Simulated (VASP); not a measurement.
Level of theory: PBEsol GGA, VASP's PBE PAW potentials (set 64) (plane waves; VASP).

VASP ran on this input.

**INCAR**
```
# general
SYSTEM  = ZrAl3
PREC    = Accurate
ENCUT   = 400
LREAL   = F
LASPH   = T

# electronic loop
EDIFF   = 1E-6
NELM    = 100
ALGO    = Normal
LMAXMIX = 4

# smearing
ISMEAR  = 1
SIGMA   = 0.1

# functional
GGA     = PS

# ions
IBRION  = 2
NSW     = 60
ISIF    = 3
EDIFFG  = -0.02

# output
LWAVE   = F
LCHARG  = F
```

**KPOINTS**
```
kpoints
0
Gamma
  7 7 7
```

POSCAR:
```
ZrAl3
1
    4.0706900332     0.0000000000    -0.0000000000
   -0.0000000000     4.0706900332     0.0000000000
    0.0000000000     0.0000000000     4.0706900332
Zr Al
1 3
Direct
  0.0000000000   0.0000000000   0.0000000000
  0.0000000000   0.5000000000   0.5000000000
  0.5000000000   0.0000000000   0.5000000000
  0.5000000000   0.5000000000   0.0000000000
```

POTCAR, in this order: Zr_sv Al (PBE.64 set). Program: vasp_std.

Output

**OSZICAR**
```
       N       E                     dE             d eps       ncg     rms          rms(c)
DAV:   1     0.908574823759E+02    0.90857E+02   -0.83165E+03   560   0.108E+03
DAV:   2    -0.187770330262E+02   -0.10963E+03   -0.10758E+03   674   0.259E+02
DAV:   3    -0.237777636781E+02   -0.50007E+01   -0.49480E+01   948   0.489E+01
DAV:   4    -0.239099869946E+02   -0.13222E+00   -0.13121E+00   680   0.757E+00
DAV:   5    -0.239133098538E+02   -0.33229E-02   -0.33221E-02   888   0.114E+00    0.160E+01
DAV:   6    -0.233321269012E+02    0.58118E+00   -0.24550E+00   662   0.995E+00    0.656E+00
DAV:   7    -0.232723953400E+02    0.59732E-01   -0.13823E-01   746   0.251E+00    0.239E+00
DAV:   8    -0.232606750988E+02    0.11720E-01   -0.19813E-02   710   0.962E-01    0.309E-01
DAV:   9    -0.232600813549E+02    0.59374E-03   -0.16689E-03   696   0.347E-01    0.119E-01
DAV:  10    -0.232600655474E+02    0.15807E-04   -0.10034E-04   850   0.879E-02    0.731E-02
DAV:  11    -0.232600645389E+02    0.10086E-05   -0.16663E-05   810   0.265E-02    0.439E-02
DAV:  12    -0.232600633371E+02    0.12018E-05   -0.44771E-06   636   0.123E-02    0.149E-03
DAV:  13    -0.232600633207E+02    0.16418E-07   -0.21675E-07   328   0.344E-03
   1 F= -.23260063E+02 E0= -.23260039E+02  d E =-.232601E+02
```

File OUTCAR:
```
------------------------ aborting loop because EDIFF is reached ----------------------------------------
  FORCE on cell =-STRESS in cart. coord.  units (eV):
  Direction    XX          YY          ZZ          XY          YZ          ZX
  --------------------------------------------------------------------------------------
  Total       -0.0181661     -0.0181661     -0.0181661     -0.0000000     -0.0000000      0.0000000
  in kB       -0.4314875     -0.4314875     -0.4314875     -0.0000000     -0.0000000      0.0000000
  external PRESSURE =      -0.4314875 kB  Pullay stress =       0.0000000 kB
  volume of cell :       67.45
      direct lattice vectors                 reciprocal lattice vectors
     4.070690033  0.000000000  0.000000000     0.245658596  0.000000000  0.000000000
     0.000000000  4.070690033  0.000000000     0.000000000  0.245658596  0.000000000
     0.000000000  0.000000000  4.070690033     0.000000000  0.000000000  0.245658596
  FREE ENERGIE OF THE ION-ELECTRON SYSTEM (eV)
  ---------------------------------------------------
  free  energy   TOTEN  =       -23.2600633207 eV

  energy  without entropy=      -23.2599895382  energy(sigma->0) =      -23.26003873

 reached required accuracy - stopping structural energy minimisation
```
(Selected blocks of OUTCAR.)

The structure comes from a computed database's ZrAl3 entry (Pm-3m); how it stands against other phases isn't given here. It was relaxed first. The start is the result of an earlier pass. The electron count is odd and the run is not spin-polarised, which forces a metal.
